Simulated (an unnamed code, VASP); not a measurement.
# Cross-check of H8C4SO2 (liquid sulfolane at 320 K) between VASP and the unnamed code, part 2 of 2

Aim: how closely do two programs agree when they are given the same cell, functional and k mesh? Of the first pair: The structure shown is the start of the unnamed-code relaxation below; VASP solves that cell, so the two are compared at the walk's first step.

VASP 6.6.1 and the unnamed code.

So far. Step 3 (VASP: single point, RPBE with D3(BJ), start cell, pair …): The run ends at a pressure of 2.39 GPa, with forces up to 4.4 eV/Å.

## Step 5: unnamed code: relaxation, RPBE with D3(BJ)

This run makes the geometry at which the two programs are then compared. The cell compared in this pair holds 1656.78 Å³, against 1742.02 Å³ for the pair before.

The structure compared here is the end of the unnamed-code relaxation.

This is the run of step 2 again, met here at its other cell.

## Step 6: VASP: single point, RPBE with D3(BJ), relaxed cell, pair 2

The same cell, functional, mesh and smearing now go to VASP, with its own data sets.

File INCAR:

```
SYSTEM = H8C4SO2
PREC = Accurate
ENCUT = 600
EDIFF = 1E-06
NELM = 120
ISMEAR = -1
SIGMA = 0.05
LREAL = Auto
ALGO = Normal
GGA = RP
IVDW = 12
NBANDS = 346
LORBIT = 11
LWAVE = .FALSE.
LCHARG = .FALSE.
ISIF = 2
LASPH = .TRUE.
GGA_COMPAT = .FALSE.
EFERMI = MIDGAP
```

File POSCAR:

```
H8C4SO2
1.0
   11.9337300000     -0.4549020000     -0.0764830000
   -0.4549020000     11.9118560000      0.1270500000
   -0.0764830000      0.1270500000     11.6737210000
O S C H
22 11 44 88
Direct
    0.9767000000      0.5385200000      0.6709500000
    0.8984500000      0.3712100000      0.5595900000
    0.4171700000      0.5994300000      0.5616700000
    0.3900500000      0.4014100000      0.6410200000
    0.4114300000      0.0168900000      0.2208500000
    0.2917500000      0.0532200000      0.0465400000
    0.5772600000      0.5605100000      0.2411100000
    0.6188700000      0.6923400000      0.0723000000
    0.7908700000      0.7121200000      0.7974000000
    0.8504400000      0.8965100000      0.6990200000
    0.1728900000      0.0136400000      0.7524600000
    0.1834100000      0.1560300000      0.5907300000
    0.5879300000      0.9905300000      0.7981700000
    0.6947900000      0.1808500000      0.7885000000
    0.3430700000      0.5470100000      0.0446200000
    0.2286500000      0.5409700000      0.8612000000
    0.9341600000      0.8004000000      0.3607100000
    0.0560700000      0.6376700000      0.3728500000
    0.0735000000      0.4391700000      0.1330800000
    0.0627500000      0.6470700000      0.0917700000
    0.7929500000      0.1347100000      0.1446200000
    0.7055800000      0.2183000000      0.3155100000
    0.8800900000      0.4774700000      0.6159300000
    0.3589900000      0.4867000000      0.5560000000
    0.3848500000      0.0907300000      0.1233400000
    0.5845800000      0.6749400000      0.1919000000
    0.8501800000      0.8242400000      0.8029000000
    0.1502200000      0.1263600000      0.7089300000
    0.6136400000      0.0976700000      0.7367400000
    0.3174500000      0.5970300000      0.9323100000
[... 129 atom lines left out ...]
    0.9684800000      0.0071100000      0.4627300000
    0.9005300000      0.1285700000      0.4982300000
    0.0386000000      0.1060300000      0.2808400000
    0.0761600000      0.1953200000      0.3973600000
    0.9625600000      0.2856800000      0.2199400000
    0.9119800000      0.3039500000      0.3626700000
```

File KPOINTS:

```
Automatic mesh
0
Gamma
1 1 1
0 0 0
```

The projector-augmented-wave data sets are O, S, C and H (PBE family, release 64).

Launch:

```
$ export OMP_NUM_THREADS=3
$ mpirun -np 1 vasp_gam
```

The program printed:

```text
[banner, memory and clock lines left out]
running    1 mpi-ranks, on    1 nodes
[...]
Offloading initialized ...    1 GPUs detected
[...]
[... a notice as in an earlier step ...]

 LDA part: xc-table for (Slater+PW92), standard interpolation
 POSCAR, INCAR and KPOINTS ok, starting setup
[...]
entering main loop
       N       E                     dE             d eps       ncg     rms          rms(c)
DAV:   1     0.376026767437E+04    0.37603E+04   -0.26415E+05   700   0.140E+03
DAV:   2    -0.564657865700E+03   -0.43249E+04   -0.41038E+04   878   0.307E+02
DAV:   3    -0.974893719957E+03   -0.41024E+03   -0.40663E+03   856   0.968E+01
DAV:   4    -0.984601820881E+03   -0.97081E+01   -0.96579E+01   888   0.164E+01
[...]
DAV:  18    -0.891799733579E+03    0.10992E-04   -0.89800E-06   824   0.103E-02    0.487E-03
DAV:  19    -0.891799732461E+03    0.11181E-05   -0.64212E-06   864   0.725E-03    0.485E-03
DAV:  20    -0.891799732734E+03   -0.27354E-06   -0.30226E-06   784   0.306E-03
   1 F= -.92338204E+03 E0= -.92338204E+03  d E =0.000000E+00
```

Parts of OUTCAR (step 6):

```text
  FREE ENERGIE OF THE ION-ELECTRON SYSTEM (eV)
  ---------------------------------------------------
  free  energy   TOTEN  =      -923.3820441883 eV

  energy  without entropy=     -923.3820441883  energy(sigma->0) =     -923.38204419
```

The run ends at a pressure of -0.57 GPa, with forces up to 0.32 eV/Å.

## Step 7: Differences

What differs besides the data sets and the points named for the pairs above, as far as they apply: the cutoff is 420 eV in the unnamed code and 600 eV in VASP (PREC = Accurate, projectors in real space). Total energies have different zeros and are not compared.

Both answers:

| quantity | unnamed code | VASP | difference |
| --- | --- | --- | --- |
| pressure (GPa) | -0.02 | -0.57 | +0.55 |
| gap on the k mesh (eV) | 5.680 | 5.676 | +0.005 |

Forces on 7 of the 165 atoms, those with the largest forces and the largest differences (eV/Å; atoms numbered as in POSCAR):

| atom | unnamed code x, y, z | VASP x, y, z |
| --- | --- | --- |
| O1 | -0.008, -0.010, -0.008 | -0.221, -0.148, -0.134 |
| O8 | -0.006, -0.006, 0.011 | -0.084, -0.043, 0.283 |
| O13 | 0.006, 0.006, 0.002 | 0.059, 0.259, -0.135 |
| O18 | 0.007, 0.015, 0.007 | -0.040, 0.304, 0.053 |
| O20 | 0.007, -0.013, 0.004 | -0.112, -0.279, 0.016 |
| O21 | 0.003, 0.005, 0.032 | 0.010, 0.071, 0.299 |
| O22 | 0.029, -0.018, -0.024 | 0.242, -0.150, -0.136 |

The forces differ by 69 meV/Å r.m.s., where the r.m.s. force is 0.005 eV/Å in the unnamed code and 0.071 eV/Å in VASP: the atoms lie near their places of rest in the unnamed code, so a percentage would say little (all taken over all components). A gap on the mesh is an upper bound, since the band edges may lie between its points.

## Step 8: Summary of results

| Item | Value |
| --- | --- |
| r.m.s. force difference (single point, RPBE with D3(BJ), start cell, pair 1) | 9.2 % of the r.m.s. force |
| r.m.s. force difference (single point, RPBE with D3(BJ), relaxed cell, pair 2) | 69 meV/Å |
| difference in pressure (single point, RPBE with D3(BJ), relaxed cell, pair 2) | 0.55 GPa |

**Reading.** The r.m.s. force difference is 69 meV/Å (single point, RPBE with D3(BJ), relaxed cell, pair 2), beyond the 12 meV/Å picked in this series as the mark of a large difference. What causes the difference of the single point, RPBE with D3(BJ), start cell, pair 1 pair stays open here. What causes the difference of the single point, RPBE with D3(BJ), relaxed cell, pair 2 pair stays open here. Such differences can come from data sets, numerical settings and the points named under the comparisons, not from the functional's error against experiment.

[Lines on the potential files, build, host, timing and source positions are cut from VASP's logs without a mark.]

[Logs are printed without paths, hosts, clocks, repeated set-up lines and the standing remarks that a program may print on its own settings, such as how far it seeks lower states.]

[Hosts, paths, dates, database ids (printed as entryN), source tags and the programs' standing remarks are cut or masked in the printed files.]

[VASP runs that did not converge can be left out without a line of their own.]
